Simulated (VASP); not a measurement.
Calculation: PBE GGA, VASP's PBE PAW potentials (set 64) (plane waves; VASP).

A VASP calculation is set up with these files.

**POSCAR**
```
Sn
1.0
  0.0000000000   3.1334458671   3.1334458671
  3.1334458671   0.0000000000   3.1334458671
  3.1334458671   3.1334458671   0.0000000000
Sn
2
Cart
  0.0000000000   0.0000000000   0.0000000000
  1.5667229335   1.5667229335   1.5667229335
```

### INCAR
```
# general
SYSTEM   =  Sn
PREC     =  Accurate
ENCUT    =  500   # plane-wave cut-off (eV)
LREAL    =  .FALSE.   # projection in real space or not
LASPH    =  .TRUE.   # aspherical one-centre terms

# electronic loop
EDIFF    =  1E-6
NELM     =  100   # most electronic steps
ALGO     =  Normal   # blocked Davidson
LMAXMIX  =  4   # l cut-off of mixed one-centre charges

# smearing
ISMEAR   =  1   # Methfessel-Paxton
SIGMA    =  0.1

# functional
GGA      =  PE

# ions
IBRION   =  2   # conjugate gradients
NSW      =  40
ISIF     =  3
EDIFFG   =  -0.02
PSTRESS  =  200   # kbar

# output
LWAVE    =  .FALSE.
LCHARG   =  .FALSE.
```

**KPOINTS**
```
Automatic mesh
0
Gamma
10 10 10
0 0 0
```

POTCAR, in this order: Sn_d (PBE.64 set). Program: vasp_std.

What VASP printed:

**OSZICAR**
```
       N       E                     dE             d eps       ncg     rms          rms(c)
DAV:   1     0.207135472438E+03    0.20714E+03   -0.14813E+04  1694   0.227E+03
DAV:   2     0.116581491400E+02   -0.19548E+03   -0.19313E+03  1692   0.446E+02
DAV:   3    -0.686910263400E+01   -0.18527E+02   -0.18393E+02  1888   0.144E+02
DAV:   4    -0.744244644237E+01   -0.57334E+00   -0.57259E+00  1900   0.277E+01
DAV:   5    -0.746508595707E+01   -0.22640E-01   -0.22639E-01  2292   0.510E+00    0.381E+00
DAV:   6    -0.740223210399E+01    0.62854E-01   -0.35645E-02  2044   0.247E+00    0.223E+00
DAV:   7    -0.737160235189E+01    0.30630E-01   -0.64884E-02  1872   0.275E+00    0.181E-01
DAV:   8    -0.737357574108E+01   -0.19734E-02   -0.59483E-03  1808   0.922E-01    0.634E-02
DAV:   9    -0.737392835523E+01   -0.35261E-03   -0.52118E-04  1970   0.160E-01    0.176E-02
DAV:  10    -0.737393359883E+01   -0.52436E-05   -0.31630E-05  2094   0.575E-02    0.645E-03
DAV:  11    -0.737393652083E+01   -0.29220E-05   -0.79754E-06  1394   0.198E-02    0.224E-03
DAV:  12    -0.737393673208E+01   -0.21124E-06   -0.32679E-07  1170   0.752E-03
   1 F= 0.30703201E+00 E0= 0.30701625E+00  d E =0.307032E+00
       N       E                     dE             d eps       ncg     rms          rms(c)
DAV:   1    -0.349648701747E+02   -0.27591E+02   -0.44121E+02  2130   0.284E+02    0.333E+01
DAV:   2    -0.838633117650E+01    0.26579E+02   -0.65287E+01  1904   0.244E+02    0.113E+01
DAV:   3    -0.515621912164E+01    0.32301E+01   -0.77299E+00  2270   0.474E+01    0.368E+00
DAV:   4    -0.476773962013E+01    0.38848E+00   -0.98616E-01  2550   0.103E+01    0.745E-01
DAV:   5    -0.476406972678E+01    0.36699E-02   -0.47871E-02  2046   0.337E+00    0.356E-01
DAV:   6    -0.476480434324E+01   -0.73462E-03   -0.76119E-03  2222   0.124E+00    0.545E-02
DAV:   7    -0.476482575202E+01   -0.21409E-04   -0.22959E-04  2460   0.217E-01    0.185E-02
DAV:   8    -0.476484704418E+01   -0.21292E-04   -0.47804E-05  1792   0.727E-02    0.741E-03
DAV:   9    -0.476484817241E+01   -0.11282E-05   -0.19287E-06  1526   0.221E-02    0.412E-03
DAV:  10    -0.476484913866E+01   -0.96625E-06   -0.12197E-06  1348   0.173E-02
   2 F= 0.95920558E+00 E0= 0.95913822E+00  d E =0.652174E+00
       N       E                     dE             d eps       ncg     rms          rms(c)
DAV:   1    -0.178296160119E+02   -0.13065E+02   -0.29883E+02  1838   0.412E+02    0.175E+01
DAV:   2    -0.946867057311E+01    0.83609E+01   -0.15218E+01  2156   0.703E+01    0.832E+00
DAV:   3    -0.698320301472E+01    0.24855E+01   -0.82746E+00  2228   0.478E+01    0.132E+00
DAV:   4    -0.689667407669E+01    0.86529E-01   -0.70720E-01  2186   0.125E+01    0.576E-01
DAV:   5    -0.687777006829E+01    0.18904E-01   -0.33040E-02  2544   0.218E+00    0.326E-01
DAV:   6    -0.687474083188E+01    0.30292E-02   -0.38721E-03  2198   0.814E-01    0.844E-02
DAV:   7    -0.687452449224E+01    0.21634E-03   -0.11974E-03  2140   0.523E-01    0.276E-02
DAV:   8    -0.687454189242E+01   -0.17400E-04   -0.10942E-04  1728   0.123E-01    0.657E-03
DAV:   9    -0.687454307038E+01   -0.11780E-05   -0.10307E-05  2212   0.491E-02    0.162E-03
DAV:  10    -0.687454400690E+01   -0.93652E-06   -0.62341E-07   942   0.815E-03
   3 F= 0.10316495E+00 E0= 0.10313591E+00  d E =-.203867E+00
       N       E                     dE             d eps       ncg     rms          rms(c)
DAV:   1    -0.684670825893E+01    0.27835E-01   -0.18824E-01  1876   0.803E+00    0.512E-01
DAV:   2    -0.683951423912E+01    0.71940E-02   -0.12421E-02  2158   0.212E+00    0.227E-01
DAV:   3    -0.683784762637E+01    0.16666E-02   -0.48038E-03  2200   0.125E+00    0.364E-02
DAV:   4    -0.683778125665E+01    0.66370E-04   -0.25770E-04  2018   0.217E-01    0.775E-03
DAV:   5    -0.683777961918E+01    0.16375E-05   -0.96388E-06  2174   0.440E-02    0.361E-03
DAV:   6    -0.683778043868E+01   -0.81950E-06   -0.11919E-06   992   0.118E-02
   4 F= 0.10234296E+00 E0= 0.10231345E+00  d E =-.204689E+00
```

### OUTCAR
```
------------------------ aborting loop because EDIFF is reached ----------------------------------------
  FORCE on cell =-STRESS in cart. coord.  units (eV):
  Direction    XX          YY          ZZ          XY          YZ          ZX
  --------------------------------------------------------------------------------------
  Total        6.9217242      6.9217242      6.9217242      0.0000000      0.0000000      0.0000000
  in kB      199.4697724    199.4697724    199.4697724      0.0000000      0.0000000      0.0000000
  external PRESSURE =      -0.5302276 kB  Pullay stress =     200.0000000 kB
  volume of cell :       55.60
      direct lattice vectors                 reciprocal lattice vectors
     0.000000000  3.029278909  3.029278909    -0.165055782  0.165055782  0.165055782
     3.029278909  0.000000000  3.029278909     0.165055782 -0.165055782  0.165055782
     3.029278909  3.029278909  0.000000000     0.165055782  0.165055782 -0.165055782
 POSITION                                       TOTAL-FORCE (eV/Angst)
 -----------------------------------------------------------------------------------
      6.05856      6.05856      6.05856         0.000000      0.000000      0.000000
      1.51464      1.51464      1.51464        -0.000000     -0.000000     -0.000000
 -----------------------------------------------------------------------------------
    total drift:                               -0.000000      0.000000      0.000000
  FREE ENERGIE OF THE ION-ELECTRON SYSTEM (eV)
  ---------------------------------------------------
  free  energy   TOTEN  =        -6.8377804387 eV

  energy  without entropy=       -6.8378689506  energy(sigma->0) =       -6.83780994
  enthalpy is  TOTEN    =         0.1023429552 eV   P V=        6.9401233938

 reached required accuracy - stopping structural energy minimisation
```
(Selected blocks of OUTCAR.)

### CONTCAR
```
Sn
   1.00000000000000
     0.0000000000000000    3.0292789086166625    3.0292789086166625
     3.0292789086166625    0.0000000000000000    3.0292789086166625
     3.0292789086166625    3.0292789086166625    0.0000000000000000
  Sn
     2
Direct
     1.0000000000000000    1.0000000000000000    1.0000000000000000
     0.2500000000000000    0.2500000000000000    0.2500000000000000
```

### OUTCAR
```
 val. band max:        8.2074223228   @ k =   0.0000   0.0000   0.0000

 cond. band min:       8.4475468934   @ k =   0.4000   0.4000   0.0000


 Fermi energy:         8.3587910049

 k-point     1 :       0.0000    0.0000    0.0000
  band No.  band energies     occupation
      1     -14.1559      2.00000
      2     -14.1559      2.00000
      3     -14.1559      2.00000
      4     -14.0629      2.00000
      5     -14.0629      2.00000
      6     -13.5383      2.00000
      7     -13.5383      2.00000
      8     -13.5383      2.00000
      9     -13.4913      2.00000
     10     -13.4913      2.00000
     11      -4.0726      2.00000
     12       8.2074      2.05407
     13       8.2074      2.05407
     14       8.2074      2.05407
     15       8.9963     -0.00000
     16      10.2507     -0.00000
     17      10.2507     -0.00000
     18      10.2507     -0.00000

 k-point     2 :       0.1000    0.0000    0.0000
  band No.  band energies     occupation
      1     -14.1699      2.00000
      2     -14.1699      2.00000
      3     -14.1523      2.00000
      4     -14.0434      2.00000
      5     -14.0434      2.00000
      6     -13.5571      2.00000
      7     -13.5571      2.00000
      8     -13.5438      2.00000
      9     -13.4757      2.00000
     10     -13.4757      2.00000
     11      -3.9529      2.00000
     12       6.6058      2.00000
     13       7.9304      2.00000
     14       7.9304      2.00000
     15       9.4358     -0.00000
     16      10.5863      0.00000
     17      10.5863      0.00000
     18      11.0929      0.00000

 k-point     3 :       0.2000    0.0000    0.0000
  band No.  band energies     occupation
      1     -14.1917      2.00000
      2     -14.1917      2.00000
      3     -14.1428      2.00000
      4     -14.0082      2.00000
      5     -14.0082      2.00000
      6     -13.5853      2.00000
      7     -13.5853      2.00000
      8     -13.5583      2.00000
      9     -13.4545      2.00000
...
```

Energy and stress use the plane-wave basis of the starting cell. Unless said otherwise, spin-orbit coupling is left out, though it shifts the bands of the heavy elements here.

The compound is Sn in the diamond structure, grey tin, stable below 13 °C at ambient pressure. This run relaxes it under an external pressure of 20 GPa, where the structure is hypothetical: real tin takes denser, metallic phases there. Symmetry was kept, so distortions that lower it aren't found.
